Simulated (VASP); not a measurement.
Data:

```xyz
8
Lattice="4.8652 0.0000 0.0000 0.0000 2.6775 0.0000 0.0000 0.0000 24.3734" Properties=species:S:1:pos:R:3 pbc="T T T"
Zn     1.2163     1.3387     9.0950
Zn     3.6489     0.0000     8.3221
Zn     1.2163     0.0000    11.4138
Zn     3.6489     1.3387    10.6409
Zn     1.2163     1.3387    13.7325
Zn     3.6489     0.0000    12.9596
Zn     1.2163     0.0000    16.0513
Zn     3.6489     1.3387    15.2784
```

The numbers are results of PBE GGA, VASP's PBE PAW potentials (set 64) (plane waves; VASP), not measurements. Run with PREC = Normal, EDIFF = 1E-5, 400 eV cut-off, 6×10×1 Γ-centred mesh, first-order Methfessel-Paxton smearing of 0.10 eV, potentials Zn.

Q: The ions are relaxed. Give the cell that the relaxation ends in.

A: 
```xyz
8
Lattice="4.8652 0.0000 0.0000 0.0000 2.6775 0.0000 0.0000 0.0000 24.3734" Properties=species:S:1:pos:R:3 pbc="T T T"
Zn     1.2163     1.3387     8.6107
Zn     3.6489     0.0000     8.5500
Zn     1.2163     0.0000    11.0238
Zn     3.6489     1.3387    10.9662
Zn     1.2163     1.3387    13.4072
Zn     3.6489     0.0000    13.3496
Zn     1.2163     0.0000    15.8234
Zn     3.6489     1.3387    15.7627
```

Q: How much energy does the relaxation gain?

A: The energy (σ→0) changes by -46.8 meV/atom, in 19 ionic steps.

The cell is a thin slab with vacuum, built from Zn (hcp): (100) face.
